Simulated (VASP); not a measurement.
Here is a VASP 6.6.1 calculation.

Contents of INCAR:

```
ALGO = Normal
EDIFF = 1E-7
ENCUT = 520
GGA = PE
ISIF = 2
ISMEAR = 1
LASPH = T
LCHARG = T
LELF = T
LREAL = F
LVHAR = T
LWAVE = F
NBANDS = 18
NELM = 80
PREC = Accurate
SIGMA = 0.15
```

The input KPOINTS:

```
k-points
0
Gamma
  3 4 2
```

POSCAR

```
NaAl2Si2
1.0
    4.3675520000     -0.1200950000     -0.0848100000
   -0.1200950000      4.1792080000     -0.0301240000
   -0.1513450000     -0.0537570000      7.5318660000
Al Si Na
2 2 1
Direct
    0.7320899954      0.2600216931      0.9863346541
    0.2508991667      0.7608824660      0.0108888796
    0.2534830682      0.2398564156      0.2414346370
    0.7409657069      0.7910756166      0.7769270807
    0.2624968226      0.2258596043      0.6357257485
```

Potentials or basis: VASP PAW PBE potentials, release 64 (Al, Si, Na_pv).

Run with:

```sh
$ cat potpaw_PBE.64/Al/POTCAR potpaw_PBE.64/Si/POTCAR potpaw_PBE.64/Na_pv/POTCAR > POTCAR
$ mpirun -np 1 vasp_std > vasp.out
```

(1) Predict the band gap on the k mesh.

(2) What does it give for the largest force?

(3) What does it give for the pressure?

Results:

(1) none (metal or under the smearing width).

(2) 1.387 eV/Å.

(3) -5.2 GPa.

Caveat: the k mesh is coarse (spacing up to 0.48 Å⁻¹), so the values aren't converged.

Timing: the PBE single point behind this (5 atoms in its input) needed 31 s of wall time on one MPI rank of Intel Xeon 6975P-C (Granite Rapids). The host was shared with other jobs, which can slow a run.
